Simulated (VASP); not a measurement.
# Zr2Fe with PBEsol: from relaxation to properties, part 2 of 10

What structure does Zr2Fe take at this level, and what are its properties? The start is a cell from a database of measured crystal structures.

VASP 6.6.1, plane waves and PAW; the level of theory is named at each step.

Still holding for the runs below: The k-mesh is coarse for a metal.

So far. Step 2 (Magnetic order: ferromagnetic): The run ends ferromagnetic with a largest moment of 0.34 μB, and the mesh shows no gap.

## Step 3: Magnetic order: antiferromagnetic within the cell

This step: PBEsol, spin-polarised from an antiferromagnetic start; plane waves and PAW (Zr_sv, Fe) (VASP 6.6.1).

Next, a pattern with opposite moments.

INCAR reads:

```
SYSTEM = Zr2Fe
PREC = Accurate
ENCUT = 400
EDIFF = 1E-06
NELM = 100
ISMEAR = 1
SIGMA = 0.2
LREAL = .FALSE.
ALGO = Normal
GGA = PS
NBANDS = 42
ISPIN = 2
MAGMOM = 0 0 0 0 3 -3
LASPH = .TRUE.
LMAXMIX = 4
LORBIT = 11
LWAVE = .FALSE.
LCHARG = .FALSE.
KPAR = 8
ISIF = 2
```

POSCAR reads:

```
Zr2Fe
1.0
   -3.1925000000      3.1925000000      2.7980000000
    3.1925000000     -3.1925000000      2.7980000000
    3.1925000000      3.1925000000     -2.7980000000
Zr Fe
4 2
Direct
    0.6728000000      0.1728000000      0.8456000000
    0.1728000000      0.3272000000      0.5000000000
    0.3272000000      0.8272000000      0.1544000000
    0.8272000000      0.6728000000      0.5000000000
    0.2500000000      0.2500000000      0.0000000000
    0.7500000000      0.7500000000      0.0000000000
```

KPOINTS reads:

```
Automatic mesh
0
Gamma
5 5 5
0 0 0
```

Potentials, in the order of the species: Zr_sv and Fe (PBE family, release 64).

Command:

```bash
mpirun -np 8 vasp_std
```

The log of the run:

```text
[banner, memory and clock lines left out]
running    8 mpi-ranks, on    1 nodes
 distrk:  each k-point on    1 cores,    8 groups
 distr:  one band on    1 cores,    1 groups

 POSCAR found type information on POSCAR ZrFe
 POSCAR found :  2 types and       6 ions
 [... a notice as in an earlier step ...]

 [... a notice as in an earlier step ...]

 LDA part: xc-table for (Slater+PW92), standard interpolation
 POSCAR, INCAR and KPOINTS ok, starting setup
 FFT: planning ... GRIDC
 FFT: planning ... GRID_SOFT
 FFT: planning ... GRID
 WAVECAR not read
 entering main loop
       N       E                     dE             d eps       ncg     rms          rms(c)
DAV:   1     0.728599408569E+03    0.72860E+03   -0.25654E+04  3024   0.135E+03
DAV:   2     0.220695933400E+02   -0.70653E+03   -0.68452E+03  3314   0.439E+02
DAV:   3    -0.507830881288E+02   -0.72853E+02   -0.66694E+02  4838   0.133E+02
DAV:   4    -0.587734366675E+02   -0.79903E+01   -0.77761E+01  4808   0.399E+01
DAV:   5    -0.594324440512E+02   -0.65901E+00   -0.65831E+00  5128   0.104E+01    0.333E+01
DAV:   6    -0.829590823217E+02   -0.23527E+02   -0.10197E+02  3998   0.105E+02    0.538E+01
DAV:   7    -0.546873820114E+02    0.28272E+02   -0.67441E+01  4958   0.647E+01    0.103E+01
DAV:   8    -0.557495279205E+02   -0.10621E+01   -0.11145E+01  4648   0.157E+01    0.128E+01
DAV:   9    -0.550739838304E+02    0.67554E+00   -0.40488E+00  5016   0.162E+01    0.549E+00
DAV:  10    -0.550018271160E+02    0.72157E-01   -0.23846E-01  4568   0.295E+00    0.347E+00
DAV:  11    -0.549693520694E+02    0.32475E-01   -0.93390E-02  4326   0.256E+00    0.998E-01
DAV:  12    -0.549706558077E+02   -0.13037E-02   -0.19535E-02  5272   0.914E-01    0.288E-01
DAV:  13    -0.549709029005E+02   -0.24709E-03   -0.17657E-03  4422   0.262E-01    0.235E-01
DAV:  14    -0.549716002057E+02   -0.69731E-03   -0.21291E-03  4336   0.524E-01    0.134E-01
DAV:  15    -0.549721868992E+02   -0.58669E-03   -0.19444E-03  4430   0.451E-01    0.159E-01
DAV:  16    -0.549726471423E+02   -0.46024E-03   -0.14360E-03  4654   0.385E-01    0.183E-01
DAV:  17    -0.549731206823E+02   -0.47354E-03   -0.80095E-03  4284   0.947E-01    0.138E-01
DAV:  18    -0.549733100522E+02   -0.18937E-03   -0.23807E-03  4294   0.419E-01    0.903E-02
DAV:  19    -0.549733712735E+02   -0.61221E-04   -0.94952E-04  4284   0.308E-01    0.499E-02
DAV:  20    -0.549733904619E+02   -0.19188E-04   -0.69301E-04  4268   0.259E-01    0.235E-02
DAV:  21    -0.549733959635E+02   -0.55016E-05   -0.25267E-04  3716   0.149E-01    0.732E-03
DAV:  22    -0.549734024086E+02   -0.64452E-05   -0.58443E-05  3898   0.711E-02    0.425E-03
DAV:  23    -0.549734025643E+02   -0.15571E-06   -0.22980E-06  2496   0.102E-02
   1 F= -.54973403E+02 E0= -.54970640E+02  d E =-.828816E-02  mag=    -0.0000
```

Wall time 43 s (8 MPI ranks of Intel Xeon Platinum 8259CL at 2.50GHz (Skylake/Cascade Lake), shared host); peak memory 2.6 GiB.

Parts of OUTCAR (step 3):

```text
 Found     18 irreducible k-points:

   k-points           NKPTS =     18   k-points in BZ     NKDIM =     18   number of bands    NBANDS=     42

   NELECT =      64.0000    total number of electrons

 E-fermi :   8.1193

 spin component 1
 k-point     1 :       0.0000    0.0000    0.0000
  band No.  band energies     occupation
    ...
     26       7.3228      1.00000
     27       7.4539      1.00001
     28       7.4539      1.00001
     29       7.7202      1.00811
     30       7.7202      1.00811
     31       8.1810      0.25207
     32       8.8069     -0.00001
     33       8.8069     -0.00001
     34       8.8478     -0.00000
     35       8.8478     -0.00000
    ...

 k-point     2 :       0.2000    0.0000   -0.0000
  band No.  band energies     occupation
    ...
     28       7.4756      1.00003
     29       7.4887      1.00004
     30       7.8494      1.03346
     31       7.9679      0.97821
     32       8.0642      0.72357
     33       8.2155      0.14048
     34       8.2451      0.06738
     35       9.1115     -0.00000
     36       9.1848     -0.00000
     37       9.3402     -0.00000
    ...

 k-point     3 :       0.4000    0.0000   -0.0000
  band No.  band energies     occupation
    ...
     27       7.0045      1.00000
     28       7.2073      1.00000
     29       7.2351      1.00000
     30       7.3918      1.00000
     31       7.6561      1.00253
     32       8.2529      0.05174
     33       8.2597      0.03939
     34       8.4883     -0.01275
     35       8.6937     -0.00019
     36       9.2107     -0.00000
    ...

 k-point     4 :       0.2000    0.2000   -0.0000
  band No.  band energies     occupation
    ...
     28       7.0849      1.00000
     29       7.3005      1.00000
     30       7.4867      1.00004
     31       7.5308      1.00013
     32       7.7404      1.01108
     33       8.3073     -0.01775
     34       8.3286     -0.02932
     35       9.1957     -0.00000
     36       9.3003     -0.00000
     37       9.3547     -0.00000
    ...

  Total       -6.6368226     -6.6368226     -4.3316851      0.0000000     -0.0000000     -0.0000000
  in kB      -93.2183216    -93.2183216    -60.8412244      0.0000000     -0.0000000     -0.0000000
  external PRESSURE =     -82.4259559 kB  Pullay stress =       0.0000000 kB

 POSITION                                       TOTAL-FORCE (eV/Angst)
 -----------------------------------------------------------------------------------
      1.10333      4.29583      0.00000         0.341831      0.341831     -0.000000
      2.08917      1.10333      0.00000        -0.341831      0.341831     -0.000000
      2.08917     -1.10333      2.79800        -0.341831     -0.341831      0.000000
      1.10333      2.08917      2.79800         0.341831     -0.341831     -0.000000
      0.00000      0.00000      1.39900         0.000000      0.000000      0.000000
      0.00000      0.00000      4.19700        -0.000000      0.000000      0.000000
 -----------------------------------------------------------------------------------
    total drift:                                0.000000     -0.000000      0.000000

  FREE ENERGIE OF THE ION-ELECTRON SYSTEM (eV)
  ---------------------------------------------------
  free  energy   TOTEN  =       -54.9734025643 eV

  energy  without entropy=      -54.9651144060  energy(sigma->0) =      -54.97063984

 total charge
# of ion       s       p       d       tot
------------------------------------------
    1        2.229   5.969   1.618   9.816
    2        2.229   5.969   1.618   9.816
    3        2.229   5.969   1.618   9.816
    4        2.229   5.969   1.618   9.816
    5        0.543   0.416   6.343   7.302
    6        0.543   0.416   6.343   7.302
--------------------------------------------------
tot         10.001  24.708  19.159  53.869

 magnetization (x)
# of ion       s       p       d       tot
------------------------------------------
    1        0.000   0.000   0.000   0.000
    2        0.000   0.000   0.000   0.000
    3        0.000   0.000   0.000   0.000
    4        0.000   0.000   0.000   0.000
    5       -0.000  -0.000  -0.001  -0.001
    6        0.000   0.000   0.001   0.001
--------------------------------------------------
tot          0.000   0.000   0.000   0.000

[... 8 parts as in an earlier step ...]

[... 4 further parts left out ...]
```

This step gave:

```yaml
bands: 42
free_energy_toten: -54.9734 eV
energy_at_zero_smearing: -54.9706 eV
fermi_energy: 8.119 eV
pressure: -8.243 GPa
```

Spin moment in the PAW sphere by atom:

| atom | spin moment in the PAW sphere (μB) |
| --- | --- |
| Zr1 | 0.0000 |
| Zr2 | 0.0000 |
| Zr3 | 0.0000 |
| Zr4 | 0.0000 |
| Fe5 | -0.0010 |
| Fe6 | 0.0010 |

Force by atom:

| atom | x (eV/Å) | y (eV/Å) | z (eV/Å) | size |
| --- | --- | --- | --- | --- |
| Zr1 | 0.342 | 0.342 | 0.000 | 0.483 |
| Zr2 | -0.342 | 0.342 | 0.000 | 0.483 |
| Zr3 | -0.342 | -0.342 | 0.000 | 0.483 |
| Zr4 | 0.342 | -0.342 | 0.000 | 0.483 |
| Fe5 | 0.000 | 0.000 | 0.000 | 0.000 |
| Fe6 | 0.000 | 0.000 | 0.000 | 0.000 |

The energy lies +0.3 meV an atom from the first pattern. The moments fall under 0.1 μB, and the mesh shows no gap.

(Part 2 of 10 ends here.)

[Lines on the potential files, build, host, timing and source positions are cut from VASP's logs without a mark.]

[Logs are printed without paths, hosts, clocks, repeated set-up lines and the standing remarks that a program may print on its own settings, such as how far it seeks lower states.]

[Hosts, paths, dates, database ids (printed as entryN), source tags and the programs' standing remarks are cut or masked in the printed files.]

[A measured line is paired with the nearest computed mode of its activity, which favours agreement.]

[In band tables of VASP the shares of atoms and orbitals are scaled to a sum of 1 inside the atoms' spheres.]
